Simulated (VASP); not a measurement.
```yaml
crystal:
  lattice:
    - [4.23657, 0.00000, 0.00000]
    - [0.00000, 4.23657, 0.00000]
    - [0.00000, 0.00000, 4.23657]
  atoms:
    - { symbol: Ba, position: [0.00000, 0.00000, 0.00000] }
    - { symbol: Zr, position: [0.50000, 0.50000, 0.50000] }
    - { symbol: O, position: [0.50000, 0.00000, 0.50000] }
    - { symbol: O, position: [0.00000, 0.50000, 0.50000] }
    - { symbol: O, position: [0.50000, 0.50000, 0.00000] }
```

All values below come from PBE GGA, VASP's PBE PAW potentials (set 64) (plane waves; VASP). Settings: 520 eV cut-off, 5×5×5 Γ-centred mesh, Gaussian smearing of 0.050 eV, potentials Ba_sv Zr_sv O.

Q: The job: BaZrO3 (cubic perovskite), 5 atoms, PBE, static run, 520 eV, 5×5×5 Γ-centred mesh. Roughly how much core time does it take on a busy server core?

A: About 30 core-seconds (one run on a shared machine, a rough figure). It had 10 irreducible k-points, 24 bands, up to 2103 plane waves and 15 electronic steps.

The compound is BaZrO3 in the cubic perovskite structure. It was relaxed first.
